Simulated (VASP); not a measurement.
# P2F in VASP: a series of runs, part 2 of 2

VASP 6.6.1. The steps go on from the part before.

## 3. Single point, PBE+D3(BJ), collinear spin, typed start (F over (3/6, 2/6) of the surface cell, its height relaxed)

Contents of INCAR:

```
  PREC = Accurate
  ENCUT = 520
  EDIFF = 1E-6
  ISMEAR = 0
  SIGMA = 0.05
  LREAL = F
  LASPH = T
  NELM = 150
  ALGO = Fast
  ISIF = 2
  LWAVE = F
  LCHARG = T
  ISPIN = 2
  MAGMOM = 0 0 1
  LORBIT = 11
  LDIPOL = T
  IDIPOL = 3
  DIPOL = 0.5 0.5 0.314
  GGA = PE
  IVDW = 12
  LELF = T
  LVHAR = T
  LVACPOTAV = T
  NBANDS = 20
```

Contents of KPOINTS:

```
Automatic mesh
0
Gamma
  9 9 1
```

Contents of POSCAR:

```
P2F
1.0
    3.2540552129      0.0000000000      0.0000000000
   -1.6270276064      2.8180944797      0.0000000000
    0.0000000000      0.0000000000     16.7452459544
P F
2 1
Direct
    0.3333333333      0.6666666667      0.3132379165
    0.6666666667      0.3333333333      0.2388737682
    0.8333333333      1.0000000000      0.3913345624
```

Potentials or basis: VASP PAW PBE potentials, release 64 (P, F).

Run with:

```
cat potpaw_PBE.64/P/POTCAR potpaw_PBE.64/F/POTCAR > POTCAR
mpirun -np 1 vasp_std > vasp.out
```

OUTCAR:

```text
PREC = Accurate
   ENCUT = 520
   EDIFF = 1E-6
   ISMEAR = 0
   LREAL = F
   LASPH = T
   NELM = 150
   ISIF = 2
   ISPIN = 2
   LORBIT = 11
   GGA = PE
   IVDW = 12
 IVDW          = 12

 ion  position               nearest neighbor table
   1  0.333  0.667  0.313-   3 1.94   2 2.25   2 2.25   2 2.25   3 2.35
   2  0.667  0.333  0.239-   1 2.25   1 2.25   1 2.25
   3  0.833  0.000  0.391-   1 1.94   1 2.35

  LATTYP: Found a hexagonal cell.
 ALAT       =     3.2540552129
 C/A-ratio  =     5.1459624557

  Lattice vectors:

 A1 = (   3.2540552129,   0.0000000000,   0.0000000000)
 A2 = (  -1.6270276064,   2.8180944797,   0.0000000000)
 A3 = (   0.0000000000,   0.0000000000,  16.7452459544)

Analysis of symmetry for initial positions (statically):
=====================================================================
 Subroutine PRICEL returns:
 Original cell was already a primitive cell.

 Routine SETGRP: Setting up the symmetry group for a
 hexagonal supercell.

 Subroutine GETGRP returns: Found  1 space group operations
 (whereof  1 operations were pure point group operations)
 out of a pool of 24 trial point group operations.

The static configuration has the point symmetry C_1 .

Analysis of symmetry for dynamics (positions and initial velocities):
=====================================================================
 Subroutine PRICEL returns:
 Original cell was already a primitive cell.

 Routine SETGRP: Setting up the symmetry group for a
 hexagonal supercell.

 Subroutine GETGRP returns: Found  1 space group operations
 (whereof  1 operations were pure point group operations)
 out of a pool of 24 trial point group operations.

The dynamic configuration has the point symmetry C_1 .

Analysis of structural, dynamic, and magnetic symmetry:
=====================================================================
 Subroutine PRICEL returns:
 Original cell was already a primitive cell.

 Routine SETGRP: Setting up the symmetry group for a
 hexagonal supercell.

 Subroutine GETGRP returns: Found  1 space group operations
 (whereof  1 operations were pure point group operations)
 out of a pool of 24 trial point group operations.

The overall configuration has the point symmetry C_1 .

 Subroutine INISYM returns: Found  1 space group operations
 (whereof  1 operations are pure point group operations),
 and found     1 'primitive' translations

----------------------------------------------------------------------------------------

                                     Primitive cell

  volume of cell :     153.5578

  direct lattice vectors                    reciprocal lattice vectors
     3.254055213  0.000000000  0.000000000     0.307308861  0.177424853  0.000000000
    -1.627027606  2.818094480  0.000000000     0.000000000  0.354849707  0.000000000
     0.000000000  0.000000000 16.745245954     0.000000000  0.000000000  0.059718442

  length of vectors
     3.254055213  3.254055213 16.745245954     0.354849707  0.354849707  0.059718442

  position of ions in fractional coordinates (direct lattice)
     0.333333333  0.666666667  0.313237917
     0.666666667  0.333333333  0.238873768
     0.833333333  0.000000000  0.391334562

  ion indices of the primitive-cell ions
   primitive index   ion index
                 1           1
                 2           2
                 3           3

[... 76 lines left out ...]
   NFREE  =      0    steps in history (QN), initial steepest desc. (CG)
   ISIF   =      2    stress and relaxation
   ISYM   =      2    0-nonsym 1-usesym 2-fastsym
   POTIM  = 0.5000    time-step for ionic-motion
   TEBEG  =    0.0;   TEEND  =   0.0 temperature during run
   PSTRESS=    0.0 pullay stress
   NELECT =      17.0000    total number of electrons
   NUPDOWN=      -1.0000    fix difference up-down
   EMIN   =  10.00;   EMAX   =-10.00  energy-range for DOS
   EFERMI =   0.00;   METHOD = LEGACY
   ISMEAR =     0;   SIGMA  =   0.05  broadening in eV -4-tet -1-fermi 0-gaus
   EFERMI_NEDOS =   21; number of points for ismear=-14 and -15
   IALGO  =     68    algorithm
   IMIX   =      4    mixing-type and parameters
     AMIX     =   0.40;   BMIX     =  1.00
     AMIX_MAG =   1.60;   BMIX_MAG =  1.00
  volume/ion in A,a.u.               =      51.19       345.42
  Fermi-wavevector in a.u.,A,eV,Ry     =   0.786081  1.485477  8.407351  0.617923
  Thomas-Fermi vector in A             =   1.890547
   LORBIT       =     11    0 simple, 1 ext, 2 COOP (PROOUT), +10 PAW based schemes
   GGA     = PE    functional components
   LHFCALC =     F    Hartree Fock is set to
   AEXX    =    0.0000 exact exchange contribution
   IVDW    =    12    specifies the selected vdW correction
   LEPSILON=     F    determine dielectric tensor
   LRPA    =     F    only Hartree local field effects (RPA)
 spin polarized calculation
 RMM-DIIS sequential band-by-band and
 Gauss-broadening in eV      SIGMA  =   0.05
  energy-cutoff  :      520.00
  volume of cell :      153.56
 maximum number of plane-waves:      4164
   NGX = 13   NGY = 13   NGZ = 63

 number of electron      17.0000012 magnetization       0.2503797

 dipolmoment           0.000000      0.000000      0.110334 electrons x Angstroem

 Free energy of the ion-electron system (eV)
  ---------------------------------------------------
  ext. energy  EPLUGINS =         0.00000000
  ---------------------------------------------------
  free energy    TOTEN  =       -13.94244496 eV

  energy without entropy =      -13.94145093  energy(sigma->0) =      -13.94194794

 E-fermi :  -2.8306     XC(G=0):  -3.5576

 val. band max:       -2.8658804379   @ k =  -0.2222   0.2222   0.0000
 cond. band min:      -2.7927604534   @ k =   0.3333   0.1111   0.0000
 fundamental gap:      0.0731199844
 Fermi energy:        -2.8306465306

 spin component 1

 k-point     1 :       0.0000    0.0000    0.0000
  band No.  band energies     occupation
      1     -26.0419      1.00000
      2     -17.6931      1.00000
      3     -10.3660      1.00000
      4      -7.6453      1.00000
      5      -6.4744      1.00000
      6      -6.3228      1.00000
[... 541 lines left out ...]
     19       8.6242      0.00000
     20       9.8246      0.00000

 [... further k-points ...]

 spin component 2

 k-point     1 :       0.0000    0.0000    0.0000
  band No.  band energies     occupation
      1     -25.9617      1.00000
      2     -17.6300      1.00000
      3     -10.2306      1.00000
      4      -7.5279      1.00000
      5      -6.4276      1.00000
      6      -6.2591      1.00000
[... 541 lines left out ...]
     19       8.7036      0.00000
     20       9.5494      0.00000

 [... further k-points ...]

------------------------ aborting loop because EDIFF is reached ----------------------------------------

 Edisp (eV)   -0.52728

 E8    (eV) :    -0.2051

  FORCE on cell =-STRESS in cart. coord.  units (eV):
  Direction    XX          YY          ZZ          XY          YZ          ZX
  --------------------------------------------------------------------------------------
  -------------------------------------------------------------------------------------
  Total       0.07924     0.34749    -0.66092    -0.36217    -0.57678     0.49845
  in kB       0.82679     3.62562    -6.89582    -3.77883    -6.01794     5.20073
  external pressure =       -0.81 kB  Pullay stress =        0.00 kB

 VOLUME and BASIS-vectors are now :
 -----------------------------------------------------------------------------
  energy-cutoff  :      520.00
  volume of cell :      153.56
      direct lattice vectors                 reciprocal lattice vectors
     3.254055213  0.000000000  0.000000000     0.307308861  0.177424853  0.000000000
    -1.627027606  2.818094480  0.000000000     0.000000000  0.354849707  0.000000000
     0.000000000  0.000000000 16.745245954     0.000000000  0.000000000  0.059718442

 POSITION                                       TOTAL-FORCE (eV/Angst)
 -----------------------------------------------------------------------------------
     -0.00000      1.87873      5.24525         1.152163      0.838633     -0.521325
      1.62703      0.93936      4.00000        -0.785528     -0.203450      0.505519
      2.71171      0.00000      6.55299        -0.366635     -0.635182      0.015806
 -----------------------------------------------------------------------------------
    total drift:                               -0.000064     -0.000045      0.000947

  FREE ENERGIE OF THE ION-ELECTRON SYSTEM (eV)
  ---------------------------------------------------
  free  energy   TOTEN  =       -14.4697240393 eV

  energy  without entropy=      -14.4687300049  energy(sigma->0) =      -14.46922702

 vacuum level on the upper side and lower side of the slab         4.389         2.206

 total charge

# of ion       s       p       d       tot
------------------------------------------
    1        1.117   1.208   0.000   2.326
    2        1.087   1.375   0.000   2.462
    3        1.754   4.257   0.000   6.011
--------------------------------------------------
tot          3.959   6.840   0.000  10.798

 magnetization (x)

# of ion       s       p       d       tot
------------------------------------------
    1        0.023   0.045   0.000   0.068
    2        0.002   0.039   0.000   0.041
    3        0.003   0.036   0.000   0.038
--------------------------------------------------
tot          0.027   0.120   0.000   0.147
```

stdout:

```text
POSCAR found type information on POSCAR P F
 POSCAR found :  2 types and       3 ions
 scaLAPACK will be used
 LDA part: xc-table for (Slater+PW92), standard interpolation
 POSCAR, INCAR and KPOINTS ok, starting setup
 FFT: planning ... GRIDC
 FFT: planning ... GRID_SOFT
 FFT: planning ... GRID
 WAVECAR not read
 entering main loop
 -----------------------------------------------------------------------------
|                                                                             |
|           W    W    AA    RRRRR   N    N  II  N    N   GGGG   !!!           |
|           W    W   A  A   R    R  NN   N  II  NN   N  G    G  !!!           |
|           W    W  A    A  R    R  N N  N  II  N N  N  G       !!!           |
|           W WW W  AAAAAA  RRRRR   N  N N  II  N  N N  G  GGG   !            |
|           WW  WW  A    A  R   R   N   NN  II  N   NN  G    G                |
|           W    W  A    A  R    R  N    N  II  N    N   GGGG   !!!           |
|                                                                             |
|     Did not find any points to average over, which means that no vacuum     |
|     field-free region was found. Please increase the size of  your cell     |
|     in the dimension of the dipole correction to obtain accurate            |
|     workfunction values.                                                    |
|                                                                             |
 -----------------------------------------------------------------------------
```

Run time: 4.2 min. Hardware: 1 thread of Intel Xeon Platinum 8488C (Sapphire Rapids), shared host; peak memory 0.42 GiB.

Results:

| Item | Value |
| --- | --- |
| Free energy | -14.4697 eV |
| Largest force | 1.517 eV/Å |
| Band gap on the k mesh | none (metal or under the smearing width) |
| Net moment | 0.25 μB per cell |
| Site moments | P +0.07, +0.04; F +0.04 μB |
| Valence electrons inside the program's atomic spheres | P 2.33, 2.46; F 6.01 |
| Dispersion energy per atom | -0.176 eV |
| Work function of the upper face | 7.22 eV |
| Work function of the lower face | 5.04 eV |

Forces on the atoms (eV/Å):
```
P    1.152  0.839 -0.521
P   -0.786 -0.203  0.506
F   -0.367 -0.635  0.016
```
